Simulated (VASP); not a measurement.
Output of a VASP run:

OUTCAR:
```
 ion  position               nearest neighbor table
   1  0.010  0.006  0.019-   2 2.11   2 2.13   2 2.17   2 2.31   2 2.35   2 2.37
   2  0.490  0.494  0.481-   1 2.11   1 2.13   1 2.17   1 2.31   1 2.35   1 2.37
  LATTYP: Found a face centered cubic cell.
 ALAT       =     4.4678000000
 Subroutine PRICEL returns:
 Original cell was already a primitive cell.
 Subroutine GETGRP returns: Found  1 space group operations
The static configuration has the point symmetry C_1 .
The dynamic configuration has the point symmetry C_1 .
 Subroutine INISYM returns: Found  1 space group operations
 Subroutine IBZKPT returns following result:
 Found    504 irreducible k-points:

 Following reciprocal coordinates:
            Coordinates               Weight
  0.000000  0.000000  0.000000      1.000000
  0.100000  0.000000  0.000000      2.000000
  0.000000  0.100000  0.000000      2.000000
  0.000000  0.000000  0.100000      2.000000
  0.100000  0.100000  0.100000      2.000000
  0.200000  0.000000  0.000000      2.000000
  0.000000  0.200000  0.000000      2.000000
  0.000000  0.000000  0.200000      2.000000
  0.200000  0.200000  0.200000      2.000000
  0.300000  0.000000  0.000000      2.000000
  0.000000  0.300000  0.000000      2.000000
  0.000000  0.000000  0.300000      2.000000
  0.300000  0.300000  0.300000      2.000000
  0.400000  0.000000  0.000000      2.000000
  0.000000  0.400000  0.000000      2.000000
  0.000000  0.000000  0.400000      2.000000
  0.400000  0.400000  0.400000      2.000000
  0.500000  0.000000  0.000000      1.000000
  0.000000  0.500000  0.000000      1.000000
  0.000000  0.000000  0.500000      1.000000
  0.500000  0.500000  0.500000      1.000000
  0.100000  0.100000  0.000000      2.000000
  0.000000  0.100000  0.100000      2.000000
  0.100000  0.000000  0.100000      2.000000
  0.200000  0.100000  0.000000      2.000000
  0.000000  0.200000  0.100000      2.000000
  0.100000  0.000000  0.200000      2.000000
  0.100000  0.100000 -0.100000      2.000000
  0.200000  0.100000  0.200000      2.000000
  0.100000  0.200000  0.000000      2.000000
  0.100000 -0.100000 -0.100000      2.000000
  0.200000  0.200000  0.100000      2.000000
  0.000000  0.100000  0.200000      2.000000
 -0.100000  0.100000 -0.100000      2.000000
  0.100000  0.200000  0.200000      2.000000
  0.200000  0.000000  0.100000      2.000000
  0.300000  0.100000  0.000000      2.000000
  0.000000  0.300000  0.100000      2.000000
  0.100000  0.000000  0.300000      2.000000
  0.100000  0.100000 -0.200000      2.000000
   k-points           NKPTS =    504   k-points in BZ     NKDIM =    504   number of bands    NBANDS=     11
   number of dos      NEDOS =    301   number of ions     NIONS =      2
   total plane-waves  NPLWV =  13824
   dimension x,y,z NGX =    24 NGY =   24 NGZ =   24
   dimension x,y,z NGXF=    48 NGYF=   48 NGZF=   48
   ions per type =               1   1
   PREC   = accura    normal or accurate (medium, high low for compatibility)
   ISTART =      0    job   : 0-new  1-cont  2-samecut
   ICHARG =      2    charge: 1-file 2-atom 10-const
   ISPIN  =      1    spin polarized calculation?
   LNONCOLLINEAR =      F non collinear calculations
   LSORBIT =      F    spin-orbit coupling
   INIWAV =      1    electr: 0-lowe 1-rand  2-diag
   ENCUT  =  400.0 eV  29.40 Ry    5.42 a.u.   5.15  5.15  5.15*2*pi/ulx,y,z
   NELM   =    100;   NELMIN=  2; NELMDL= -5     # of ELM steps
   EDIFF  = 0.1E-05   stopping-criterion for ELM
   LREAL  =      F    real-space projection
   NLSPLINE    = F    spline interpolate recip. space projectors
   LMAXMIX     =    6 max onsite mixed and CHGCAR
   VOSKOWN=      0    Vosko Wilk Nusair interpolation
   EDIFFG = 0.1E-04   stopping-criterion for IOM
   NSW    =      0    number of steps for IOM
   NBLOCK =      1;   KBLOCK =      1    inner block; outer block
   IBRION =     -1    ionic relax: 0-MD 1-quasi-New 2-CG
...
```

**OSZICAR**
```
       N       E                     dE             d eps       ncg     rms          rms(c)
DAV:   1     0.625512010198E+02    0.62551E+02   -0.71765E+03 11104   0.110E+03
DAV:   2    -0.226586332248E+02   -0.85210E+02   -0.81653E+02 12720   0.282E+02
DAV:   3    -0.254273344852E+02   -0.27687E+01   -0.27139E+01 14152   0.466E+01
DAV:   4    -0.254637149751E+02   -0.36380E-01   -0.36252E-01 13084   0.494E+00
DAV:   5    -0.254642905002E+02   -0.57553E-03   -0.57526E-03 14470   0.496E-01    0.255E+01
DAV:   6    -0.220747675486E+02    0.33895E+01   -0.16062E+01 12228   0.318E+01    0.977E+00
DAV:   7    -0.220262675712E+02    0.48500E-01   -0.32219E-01 13244   0.520E+00    0.590E+00
DAV:   8    -0.220026499553E+02    0.23618E-01   -0.66371E-02 12421   0.241E+00    0.413E-01
DAV:   9    -0.220012028691E+02    0.14471E-02   -0.11399E-02 12977   0.696E-01    0.181E-01
DAV:  10    -0.220010139833E+02    0.18889E-03   -0.15349E-03 12647   0.374E-01    0.315E-02
DAV:  11    -0.220010024609E+02    0.11522E-04   -0.57794E-05 13352   0.827E-02    0.188E-02
DAV:  12    -0.220010001953E+02    0.22656E-05   -0.86018E-06 12913   0.289E-02    0.527E-03
DAV:  13    -0.220010000710E+02    0.12434E-06   -0.30295E-07  6444   0.691E-03
   1 F= -.22001000E+02 E0= -.21998683E+02  d E =-.463474E-02
```

**OUTCAR**
```
------------------------ aborting loop because EDIFF is reached ----------------------------------------
  FORCE on cell =-STRESS in cart. coord.  units (eV):
  Direction    XX          YY          ZZ          XY          YZ          ZX
  --------------------------------------------------------------------------------------
  Total        0.9822912      1.2688170      0.4236151     -0.0868537     -0.0366417     -0.0270052
  in kB       70.5877984     91.1776504     30.4411324     -6.2413349     -2.6330827     -1.9406024
  external PRESSURE =      64.0688604 kB  Pullay stress =       0.0000000 kB
  volume of cell :       22.30
      direct lattice vectors                 reciprocal lattice vectors
     0.000000000  2.233900000  2.233900000    -0.223823806  0.223823806  0.223823806
     2.233900000  0.000000000  2.233900000     0.223823806 -0.223823806  0.223823806
     2.233900000  2.233900000  0.000000000     0.223823806  0.223823806 -0.223823806
  FREE ENERGIE OF THE ION-ELECTRON SYSTEM (eV)
  ---------------------------------------------------
  free  energy   TOTEN  =       -22.0010000710 eV

  energy  without entropy=      -21.9963653274  energy(sigma->0) =      -21.99868270
```
(Selected blocks of OUTCAR.)

POSCAR:
```
TaC
1
    0.0000000000     2.2339000000     2.2339000000
    2.2339000000     0.0000000000     2.2339000000
    2.2339000000     2.2339000000     0.0000000000
Ta C
1 1
Direct
  0.0099420000   0.0059570000   0.0194060000
  0.4900580000   0.4940430000   0.4805940000
```

Question: Reconstruct the remaining input files.

Answer: This is not unique; one that fits is the input of the run itself, PBE GGA, plane waves, VASP's PBE PAW potentials (set 64).

**KPOINTS**
```
Automatic mesh
0
Gamma
10 10 10
0 0 0
```

### INCAR
```
SYSTEM=TaC
PREC=Accurate; ENCUT=400; LREAL=F
LASPH=T
EDIFF=1E-6; NELM=100; ALGO=Normal
LMAXMIX=6
ISMEAR=-1; SIGMA=0.05
GGA=PE
ISIF=2
LWAVE=F; LCHARG=F
```

POTCAR, in this order: Ta_pv C (PBE.64 set). Program: vasp_std.

At this cut-off the stress carries a Pulay error, which pulls relaxed volumes low.

The structure comes from a computed database's TaC entry; how it stands against other phases isn't given here. The cell was not relaxed at this level, atoms are displaced from their ideal sites. The electron count is odd and the run is not spin-polarised, which forces a metal.
